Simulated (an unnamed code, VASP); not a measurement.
# W (W wire along [100], 2 atoms a period): VASP beside the unnamed code

One calculation is typed for both programs; each brings its own data sets. How far apart do they land? Of the first pair: The structure shown is the start of the unnamed-code relaxation below; VASP solves that cell, so the two are compared at the walk's first step.

Main program and level: unnamed code; plane waves, with VASP 6.6.1 beside it; PBE.

## 1. The structure

The cell holds 2 atoms: 2 W. Cell: a = 8.385 Å, b = 8.385 Å, c = 3.170 Å, α = 90.0°, β = 90.0°, γ = 90.0°. Vacuum lies along a and b. The structure's axis is c.

## 2. The unnamed code: relaxation, PBE

The unnamed code runs on its default PAW (the set named soft_2) files.

The two programs are compared at the cell with which this relaxation starts, whose forces are those of its first step.

Input file input.yaml:

```yaml
crystal:
  lattice:
    - [8.385, 0.0, 0.0]
    - [0.0, 8.385, 0.0]
    - [0.0, 0.0, 3.17]
  atoms:
    - { symbol: W, position: [0.405485987, 0.405485987, 0.0] }
    - { symbol: W, position: [0.594514013, 0.594514013, 0.5] }
kpoints:
  mp_grid: { grid: [1, 1, 26] }
scf:
  occupations: { method: fermi_dirac, width: 0.05 }
hamiltonian:
  xc: pbe
relax:
  cell: { fix: [a, b, alpha, beta, gamma] }
  max_steps: 60
```

Started as:

```
dft run input.yaml --threads 4 --pin off --max-ram 16384MiB --backend cpu --events-out ev --progress --plain --runs-dir out
```

Numbers of over 12 decimals in the logs are rounded to 6 here.

What it wrote:

```text
Engine: dft, aarch64-unknown-linux-gnu
Pseudopotentials: kind: paw
Pseudopotential: W, paw, valence charge 14, recommended cutoff 420 eV (normal), W.paw
Functional definition: PBE
  parameter kappa = 0.804
  parameter beta = 0.066725
  exchange = pbe_x(kappa = kappa, mu = beta*pi^2/3)
  correlation = pbe_c(beta = beta)
Crystal: 2 atoms, lattice volume = 222.877 Å³
Basis set: ecut = 420 eV, 4335 PW (Γ), exchange–correlation on 120×120×48 points (8 copies of the dense FFT grid, shifted against one another)
Bands: 18, of which v1, the nominal top of the filled ones, is band 14 counted from 1 (13 counted from 0)
Symmetry: 8 space group operations
Space group: Cmcm (ITA 63), of the structure as read, at distance tolerance 6.1e-5 Å
k-points: 14 of 26
Non-local potential: W, projectors of the file, l = 0: 3, l = 1: 2, l = 2: 2, l = 3: 1
PAW form: soft (Blöchl's): semilocal exchange-correlation on the pseudo side does not see the compensation charge
PAW one-centre angular grid: W, 590 points (default); XC on 64 Gauss nodes
Initial density: superposition of atomic densities (neutral atoms: chi_scale 0, normalization atom), corrected by the library's trained network
Initial wavefunctions: pseudopotential atomic-orbital guess
Functional: x = pbe(κ = 0.804, μ = 0.219515), c = pbe(β = 0.066725)
SCF iter   1: F=—  HF=-20759.334925 eV  |F-HF|=—  |Δ(HF+E_count)|=         —  Δρ=1.03e-2  dr2=1.88e-1  ethr=1.77e-3  ⟨swp⟩=5.3  Hψ=1164  notcnv=0
preconditioner: auto → LDOS  [metal: Δε(μ)=0.019 eV  Ē_g=2.187 eV  σ=0.050 eV  W_gap=0.09  n_scr=20 (ndim 8)  ℏωp=8.6 eV  f_vac=0.577  D(μ)=6.39/eV (n_scr^D=46)  β→1.0]
SCF iter   2: F=—  HF=-20759.326936 eV  |F-HF|=—  |Δ(HF+E_count)|=   7.99e-3  Δρ=7.46e-3  dr2=1.07e-1  ethr=6.71e-4  ⟨swp⟩=2.2  Hψ=516  notcnv=0
SCF iter   3: F=—  HF=-20759.312976 eV  |F-HF|=—  |Δ(HF+E_count)|=   1.40e-2  Δρ=1.68e-3  dr2=6.47e-3  ethr=3.81e-4  ⟨swp⟩=2.9  Hψ=373  notcnv=0
SCF iter   4: F=—  HF=-20759.313713 eV  |F-HF|=—  |Δ(HF+E_count)|=   7.36e-4  Δρ=5.14e-4  dr2=5.16e-4  ethr=2.31e-5  ⟨swp⟩=1.0  Hψ=252  notcnv=0
SCF iter   5: F=—  HF=-20759.314273 eV  |F-HF|=—  |Δ(HF+E_count)|=   5.60e-4  Δρ=2.50e-4  dr2=1.35e-4  ethr=1.84e-6  ⟨swp⟩=2.1  Hψ=366  notcnv=0
SCF iter   6: F=—  HF=-20759.314336 eV  |F-HF|=—  |Δ(HF+E_count)|=   6.32e-5  Δρ=6.15e-5  dr2=3.37e-6  ethr=4.83e-7  ⟨swp⟩=2.1  Hψ=361  notcnv=0
SCF iter   7: F=—  HF=-20759.314333 eV  |F-HF|=—  |Δ(HF+E_count)|=   3.21e-6  Δρ=1.97e-5  dr2=9.01e-7  ethr=1.20e-8  ⟨swp⟩=2.4  Hψ=424  notcnv=0
SCF iter   8: F=-20759.314333 eV  HF=-20759.314333 eV  |F-HF|=8.19e-8  |Δ(HF+E_count)|=   5.38e-7  Δρ=5.67e-6  dr2=5.47e-8  ethr=3.57e-10  ⟨swp⟩=3.6  Hψ=1039  notcnv=0
SCF 1 converged in 8 iterations: F = -20759.314333 eV  dr2 = 5.47e-8
  greatest PAW one-centre occupation: 1.000 electrons in one spin orbital (limit 2), on the W atom at site 1 (counted from 0), in its partial waves of l = 0
relax step   1: F+E_penalty+E_count = -20759.31433326 eV  Δ(F+E_penalty+E_count) = +0.000e0 eV  max|allowed force component| = 4.657e0 eV/Å  Δτ_max = 0.0000 Å  P = -6.584 GPa  Ω = 222.877 Å³  fix = [a, b, alpha, beta, gamma]  reactions: a -5.422, b -5.422 GPa; gamma +5.337 GPa/rad  (8 SCF iters, dr2 threshold 1.00e-7 eV, accepted)
[...]
relax step   5: F+E_penalty+E_count = -20762.06651587 eV  Δ(F+E_penalty+E_count) = -6.686e-2 eV  max|allowed force component| = 2.802e-1 eV/Å  Δτ_max = 0.0198 Å  P = +0.206 GPa  Ω = 209.598 Å³  energy of the carried Pulay correction = +5.845e-4 eV  fix = [a, b, alpha, beta, gamma]  reactions: a +0.191, b +0.191 GPa; gamma -0.223 GPa/rad  (6 SCF iters, dr2 threshold 2.00e-7 eV, accepted)
[...]
relax step   6: F+E_penalty+E_count = -20762.06853958 eV  Δ(F+E_penalty+E_count) = -2.024e-3 eV  max|allowed force component| = 8.426e-2 eV/Å  Δτ_max = 0.0099 Å  P = -0.072 GPa  Ω = 208.893 Å³  energy of the carried Pulay correction = +6.173e-4 eV  fix = [a, b, alpha, beta, gamma]  reactions: a -0.151, b -0.151 GPa; gamma +0.122 GPa/rad  (6 SCF iters, dr2 threshold 2.00e-7 eV, accepted)
[...]
relax step   7: F+E_penalty+E_count = -20762.06903476 eV  Δ(F+E_penalty+E_count) = -4.952e-4 eV  max|allowed force component| = 4.858e-4 eV/Å  Δτ_max = 0.0031 Å  P = -0.045 GPa  Ω = 209.401 Å³  energy of the carried Pulay correction = +5.937e-4 eV  fix = [a, b, alpha, beta, gamma]  reactions: a -0.072, b -0.072 GPa; gamma +0.041 GPa/rad  (5 SCF iters, dr2 threshold 2.00e-7 eV, accepted)
[...]
relax step   8: F+E_penalty+E_count = -20762.06842579 eV  Δ(F+E_penalty+E_count) = +6.090e-4 eV  max|allowed force component| = 5.147e-4 eV/Å  Δτ_max = 0.0000 Å  P = -0.045 GPa  Ω = 209.401 Å³  fix = [a, b, alpha, beta, gamma]  reactions: a -0.071, b -0.071 GPa; gamma +0.040 GPa/rad  stress off target by 6.63e-3 GPa on what of the cell is left free  SCF on the basis re-selected at this cell (its energy is not comparable with the rows above)  (6 SCF iters)
basis re-selected at this cell: Δ(F+E_penalty+E_count) = +6.090e-4 eV, ΔP = +0.000 GPa vs the last step (what re-selecting the basis moved, of the pressure what is left beyond the Pulay correction that the steps carried, after the strain that the cell walked since its last selection, with what the two solves' SCF thresholds leave and, on support functions, any second-order correction that the steps lacked; it is no measure of the basis error at this ecutwfc). The dense FFT grid was sized anew with the basis: this SCF ran on 60×60×20 points, the steps before it on 60×60×24, so part of this shift can come from that change (see relax.cell in the input reference). [rest of the remark cut]
SCF converged after 6 iterations
Free energy (F): -20762.068426 eV
Harris-Foulkes:  -20762.068426 eV  (|F-HF|=3.64e-12)
Internal energy: -20762.050535 eV  (E = F + TS)
E sigma→0 (E₀):  -20762.059480 eV
Entropy (-TS):   -0.017891 eV (-8.946 meV/atom)
Fermi energy:    0.209717 eV
--- Per-component energies (eV) ---
  E_band       = -773.100058
  E_kinetic    = 892.716921
  E_local      = -6686.690221  (includes V_loc(G=0)·N_el)
  E_nonlocal   = 11.465682
  E_hartree    = 2863.901313
  E_xc         = -525.640144
  E_vxc        = -466.588675  (∫ρ·V_xc dr)
  E_paw        = -17127.062886  (= ΣΔE_a)
  E_vpaw       = -251.806042  (= ΣTr[D̂ρ^β])
  E_aug_tail   = -0.000121  (compensation charges beyond the density's cutoff)
  E_ewald      = -190.741078
  E_smearing   = -0.017891  (= −TS)
  E_closure    = 0.000000  (closes the sum)
  Σ components = -20762.068426   (vs F -20762.068426, Δ=0.00e0)
--- Forces (eV/Å), atoms counted from 1 ---
  atom   1  W     -0.00051472    -0.00051472     0.00000000
  atom   2  W      0.00051472     0.00051472     0.00000000
  max |Σ_I F_I| component: 1.08e-19 eV/Å
--- Stress (GPa, compression-positive) ---
       -0.070651      -0.040329       0.000000
       -0.040329      -0.070651       0.000000
        0.000000       0.000000       0.006631
  P = ⅓ Tr σ = -0.0449 GPa (-0.449 kbar)
--- Relaxed structure (7 steps of the walk, 6 accepted, 1 SCFs on fresh bases) ---
  F+E_penalty+E_count = -20762.06842579 eV   max|allowed force component| = 5.147e-4 eV/Å   (the final SCF, on the basis selected at the relaxed cell)
  cell:  # Å, volume = 209.4012 Å³
    - [8.385, 0, 0.0]
    - [0, 8.385, 0.0]
    - [0.0, 0.0, 2.978332]
  atoms:
    - { symbol: W, position: [0.426063, 0.426063, 0.0] }
    - { symbol: W, position: [0.573937, 0.573937, 0.500000] }
```

Wall time 7 s (4 threads of Arm Neoverse V1, shared host); peak memory 0.48 GiB.

The column dr2 measures how far the density is from self-consistency, as an energy; F and HF (Harris–Foulkes) agree once it is small.

## 3. VASP: single point, PBE, start cell, pair 1

The same cell, functional, mesh and smearing now go to VASP, with its own data sets.

Lines of VASP's logs that name or quote its potential files are left out.

Input file INCAR:

```
SYSTEM = W
PREC = Accurate
ENCUT = 520
EDIFF = 1E-06
NELM = 120
ISMEAR = -1
SIGMA = 0.05
LREAL = .FALSE.
ALGO = Normal
GGA = PE
NBANDS = 12
LASPH = .TRUE.
LORBIT = 11
LWAVE = .FALSE.
LCHARG = .FALSE.
ISIF = 2
GGA_COMPAT = .FALSE.
```

Input file POSCAR:

```
W
1.0
    8.3850000000      0.0000000000      0.0000000000
    0.0000000000      8.3850000000      0.0000000000
    0.0000000000      0.0000000000      3.1700000000
W
2
Direct
    0.4054859869      0.4054859869      0.0000000000
    0.5945140131      0.5945140131      0.5000000000
```

Input file KPOINTS:

```
Automatic mesh
0
Gamma
1 1 26
0 0 0
```

PAW data sets: W (PBE family, release 64).

Started as:

```
mpirun -np 1 vasp_std
```

What it wrote:

```text
[banner, memory and clock lines left out]
running    1 mpi-ranks, on    1 nodes
 distrk:  each k-point on    1 cores,    1 groups
 distr:  one band on    1 cores,    1 groups

 POSCAR found type information on POSCAR W
 POSCAR found :  1 types and       2 ions
 LDA part: xc-table for (Slater+PW92), standard interpolation
 POSCAR, INCAR and KPOINTS ok, starting setup
 FFT: planning ... GRIDC
 FFT: planning ... GRID_SOFT
 FFT: planning ... GRID
 WAVECAR not read
 entering main loop
       N       E                     dE             d eps       ncg     rms          rms(c)
DAV:   1     0.360004294636E+02    0.36000E+02   -0.35308E+03   336   0.690E+02
DAV:   2    -0.105902456635E+02   -0.46591E+02   -0.43164E+02   608   0.971E+01
DAV:   3    -0.173437274037E+02   -0.67535E+01   -0.64584E+01   492   0.411E+01
DAV:   4    -0.175965468454E+02   -0.25282E+00   -0.24455E+00   516   0.791E+00
DAV:   5    -0.176020917517E+02   -0.55449E-02   -0.55250E-02   460   0.976E-01    0.116E+01
DAV:   6    -0.158407835238E+02    0.17613E+01   -0.32716E+00   384   0.915E+00    0.442E+00
DAV:   7    -0.155642576546E+02    0.27653E+00   -0.14649E+00   528   0.636E+00    0.864E-01
DAV:   8    -0.155633238741E+02    0.93378E-03   -0.41795E-02   356   0.102E+00    0.368E-01
DAV:   9    -0.155619621901E+02    0.13617E-02   -0.62538E-03   476   0.351E-01    0.921E-02
DAV:  10    -0.155620976428E+02   -0.13545E-03   -0.50271E-04   440   0.145E-01    0.420E-02
DAV:  11    -0.155623171207E+02   -0.21948E-03   -0.16538E-04   368   0.809E-02    0.283E-02
DAV:  12    -0.155625063997E+02   -0.18928E-03   -0.16503E-04   392   0.667E-02    0.116E-02
DAV:  13    -0.155625672036E+02   -0.60804E-04   -0.38057E-05   352   0.426E-02    0.112E-02
DAV:  14    -0.155625701686E+02   -0.29649E-05   -0.23168E-05   348   0.344E-02    0.366E-03
DAV:  15    -0.155625693133E+02    0.85529E-06   -0.13793E-06   312   0.761E-03
   1 F= -.15562569E+02 E0= -.15534866E+02  d E =-.554059E-01
```

Hardware: 1 MPI rank of AMD EPYC 9R45 (Zen 5), shared host.

From OUTCAR (step 3):

```text
ion  position               nearest neighbor table
   1  0.405  0.405  0.000-   2 2.75   2 2.75
   2  0.595  0.595  0.500-   1 2.75   1 2.75

  LATTYP: Found a simple tetragonal cell.
 ALAT       =     8.3850000000
 C/A-ratio  =     0.3780560525

 Subroutine GETGRP returns: Found  8 space group operations
 (whereof  4 operations were pure point group operations)

The static configuration has the point symmetry C_2v.
 The point group associated with its full space group is D_2h.

 Found     14 irreducible k-points:

   k-points           NKPTS =     14   k-points in BZ     NKDIM =     14   number of bands    NBANDS=     12

   dimension x,y,z NGX =    64 NGY =   64 NGZ =   24
   dimension x,y,z NGXF=   128 NGYF=  128 NGZF=   48

   ENCUT  =  520.0 eV  38.22 Ry    6.18 a.u.  15.59 15.59  5.89*2*pi/ulx,y,z

   NELECT =      12.0000    total number of electrons

 k-points in reciprocal lattice and weights: Automatic mesh
   0.00000000  0.00000000  0.00000000       0.038
   0.00000000  0.00000000  0.03846154       0.077
   0.00000000  0.00000000  0.07692308       0.077
   0.00000000  0.00000000  0.11538462       0.077
   0.00000000  0.00000000  0.15384615       0.077
   0.00000000  0.00000000  0.19230769       0.077
   0.00000000  0.00000000  0.23076923       0.077
   0.00000000  0.00000000  0.26923077       0.077
   0.00000000  0.00000000  0.30769231       0.077
[...]
0.00000000  0.00000000  0.46153846       0.077
   0.00000000  0.00000000  0.50000000       0.038

 average (electrostatic) potential at core
       1 -48.6247       2 -48.6247

 E-fermi :  -2.3304

 k-point     1 :       0.0000    0.0000    0.0000
  band No.  band energies     occupation
    ...
      2      -5.6900      2.00000
      3      -3.7968      2.00000
      4      -3.4084      2.00000
      5      -2.9837      2.00000
      6      -2.8530      1.99994
      7      -2.1750      0.08554
      8      -2.0387      0.00583
      9      -1.9207      0.00055
     10      -1.5664      0.00000
     11      -0.7270      0.00000
    ...

 k-point     2 :       0.0000    0.0000    0.0385
  band No.  band energies     occupation
    ...
      2      -5.6492      2.00000
      3      -3.7929      2.00000
      4      -3.3965      2.00000
      5      -3.1612      2.00000
      6      -2.6950      1.99864
      7      -2.1640      0.06918
      8      -2.1031      0.02096
      9      -1.8894      0.00030
     10      -1.5228      0.00000
     11      -0.9774      0.00000
    ...

 k-point     3 :       0.0000    0.0000    0.0769
  band No.  band energies     occupation
    ...
      2      -5.5277      2.00000
      3      -3.7822      2.00000
      4      -3.3958      2.00000
      5      -3.3618      2.00000
      6      -2.5211      1.95684
      7      -2.2535      0.35345
      8      -2.1339      0.03848
      9      -1.7934      0.00004
     10      -1.4330      0.00000
     11      -1.2371      0.00000
    ...

  Total       -7.7601430     -7.7601430    -12.7230354     -7.6316474      0.0000000      0.0000000
  in kB      -55.7846751    -55.7846751    -91.4609947    -54.8609698      0.0000000      0.0000000
  external PRESSURE =     -67.6767816 kB  Pullay stress =       0.0000000 kB

  energy-cutoff  :      520.00
  volume of cell :      222.88
      direct lattice vectors                 reciprocal lattice vectors
     8.385000000  0.000000000  0.000000000     0.119260584  0.000000000  0.000000000
     0.000000000  8.385000000  0.000000000     0.000000000  0.119260584  0.000000000
     0.000000000  0.000000000  3.170000000     0.000000000  0.000000000  0.315457413

 POSITION                                       TOTAL-FORCE (eV/Angst)
 -----------------------------------------------------------------------------------
      3.40000      3.40000      0.00000         4.787171      4.787171      0.000000
      4.98500      4.98500      1.58500        -4.787171     -4.787171      0.000000
 -----------------------------------------------------------------------------------
    total drift:                                0.000000     -0.000000     -0.000000

  FREE ENERGIE OF THE ION-ELECTRON SYSTEM (eV)
  ---------------------------------------------------
  free  energy   TOTEN  =       -15.5625693133 eV

  energy  without entropy=      -15.5071634102  energy(sigma->0) =      -15.53486636

 total charge
# of ion       s       p       d       tot
------------------------------------------
    1        0.665   0.202   3.709   4.576
    2        0.665   0.202   3.709   4.576
--------------------------------------------------
tot          1.330   0.404   7.417   9.151

[... 3 further parts left out ...]
```

The data set W keeps the semicore shell frozen, which is cheaper and a little less accurate.

## 4. Side by side

Known differences besides the potentials themselves: the data sets hold 28 valence electrons in the unnamed code (on its default PAW (the set named soft_2) files) and 12 in VASP; the cutoff is 420 eV in the unnamed code and 520 eV in VASP. Total energies have different zeros and are not compared.

Forces (eV/Å; atoms numbered as in POSCAR):

| atom | unnamed code x, y, z | VASP x, y, z |
| --- | --- | --- |
| W1 | 4.657, 4.657, 0.000 | 4.787, 4.787, 0.000 |
| W2 | -4.657, -4.657, 0.000 | -4.787, -4.787, 0.000 |

The forces differ by 106 meV/Å r.m.s., which is 2.7 % of the r.m.s. force of 3.909 eV/Å (both taken over all components).

## 5. The unnamed code: relaxation, PBE

This run makes the geometry at which the two programs are then compared. The cell compared in this pair holds 209.40 Å³, against 222.88 Å³ for the pair before.

The structure compared here is the end of the unnamed-code relaxation.

This is the run of step 2 again, met here at its other cell.

## 6. VASP: single point, PBE, cell relaxed in part, pair 2

The same cell, functional, mesh and smearing now go to VASP, with its own data sets.

Changes to INCAR since step 3:

```diff
@@ -2,3 +2,3 @@
 PREC = Accurate
-ENCUT = 520
+ENCUT = 600
 EDIFF = 1E-06
```

Input file POSCAR:

```
W
1.0
    8.3850000000      0.0000000000      0.0000000000
    0.0000000000      8.3850000000      0.0000000000
    0.0000000000      0.0000000000      2.9783318098
W
2
Direct
    0.4260634552      0.4260634552      0.0000000000
    0.5739365448      0.5739365448      0.5000000000
```

KPOINTS is that of step 3.

Started as:

```
mpirun -np 1 vasp_std
```

What it wrote:

```text
[... set-up lines as in an earlier step ...]
 entering main loop
       N       E                     dE             d eps       ncg     rms          rms(c)
DAV:   1     0.511792622191E+02    0.51179E+02   -0.37292E+03   336   0.763E+02
DAV:   2    -0.125028852341E+02   -0.63682E+02   -0.57464E+02   608   0.111E+02
DAV:   3    -0.206611745890E+02   -0.81583E+01   -0.79265E+01   460   0.501E+01
DAV:   4    -0.208862639059E+02   -0.22509E+00   -0.21757E+00   516   0.847E+00
[...]
DAV:  13    -0.186411535154E+02   -0.11311E-03   -0.30180E-05   336   0.456E-02    0.483E-03
DAV:  14    -0.186411676091E+02   -0.14094E-04   -0.92295E-06   344   0.239E-02    0.346E-03
DAV:  15    -0.186411682942E+02   -0.68507E-06   -0.18624E-06   412   0.926E-03
   1 F= -.18641168E+02 E0= -.18632200E+02  d E =-.179368E-01
```

Parts of OUTCAR (step 6):

```text
  Total       -1.2218049     -1.2218049     -1.6540874     -1.1792538      0.0000000      0.0000000
  in kB       -9.3483125     -9.3483125    -12.6558063     -9.0227445      0.0000000      0.0000000
  external PRESSURE =     -10.4508104 kB  Pullay stress =       0.0000000 kB

 POSITION                                       TOTAL-FORCE (eV/Angst)
 -----------------------------------------------------------------------------------
      3.57254      3.57254      0.00000         0.907924      0.907924      0.000000
      4.81246      4.81246      1.48917        -0.907924     -0.907924      0.000000
 -----------------------------------------------------------------------------------
    total drift:                               -0.000000      0.000000      0.000000

  FREE ENERGIE OF THE ION-ELECTRON SYSTEM (eV)
  ---------------------------------------------------
  free  energy   TOTEN  =       -18.6411682942 eV

  energy  without entropy=      -18.6232314851  energy(sigma->0) =      -18.63219989

[... 1 part as in an earlier step ...]

[... 2 further parts left out ...]
[key lines of the parts left out:]
E-fermi :  -2.0401
```

## 7. Comparison

What differs besides the data sets and the points named for the pairs above, as far as they apply: the data sets hold 28 valence electrons in the unnamed code (on its default PAW (the set named soft_2) files) and 12 in VASP; the cutoff is 420 eV in the unnamed code and 600 eV in VASP; the unnamed code's pressure holds a Pulay correction, VASP's none. Total energies have different zeros and are not compared.

The two programs side by side:

| quantity | unnamed code | VASP | difference |
| --- | --- | --- | --- |
| pressure (GPa) | -0.04 | -1.05 | +1.00 |

Forces (eV/Å; atoms numbered as in POSCAR):

```csv
atom,"unnamed code x, y, z","VASP x, y, z"
W1,"-0.001, -0.001, 0.000","0.908, 0.908, 0.000"
W2,"0.001, 0.001, 0.000","-0.908, -0.908, 0.000"
```

The forces differ by 742 meV/Å r.m.s., where the r.m.s. force is 0.000 eV/Å in the unnamed code and 0.741 eV/Å in VASP: the atoms lie near their places of rest in the unnamed code, so a percentage would say little (all taken over all components).

## 8. Summary of results

```json
{
 "r.m.s. force difference (single point, PBE, start cell, pair 1)": "2.7 % of the r.m.s. force",
 "r.m.s. force difference (single point, PBE, cell relaxed in part, pair 2)": "100 % of the r.m.s. force",
 "difference in pressure (single point, PBE, cell relaxed in part, pair 2)": "1.0 GPa"
}
```

What this shows: The r.m.s. force difference is 100 % of the r.m.s. force (single point, PBE, cell relaxed in part, pair 2), beyond the 3 % picked in this series as the mark of a large difference. The data sets hold unlike numbers of valence electrons (28 in the unnamed code and 12 in VASP), so part of the differences may come from the potentials. By the marks of this series, far apart in the single point, PBE, cell relaxed in part, pair 2 pair: the r.m.s. force difference, 100 % of the r.m.s. force and the difference in pressure, 1.0 GPa. What causes the difference of the single point, PBE, cell relaxed in part, pair 2 pair stays open here. Such differences can come from data sets, numerical settings and the points named under the comparisons, not from the functional's error against experiment.

[Lines on the potential files, build, host, timing and source positions are cut from VASP's logs without a mark.]

[Logs are printed without paths, hosts, clocks, repeated set-up lines and the standing remarks that a program may print on its own settings, such as how far it seeks lower states.]

[Hosts, paths, dates, database ids (printed as entryN), source tags and the programs' standing remarks are cut or masked in the printed files.]

[VASP runs that did not converge can be left out without a line of their own.]
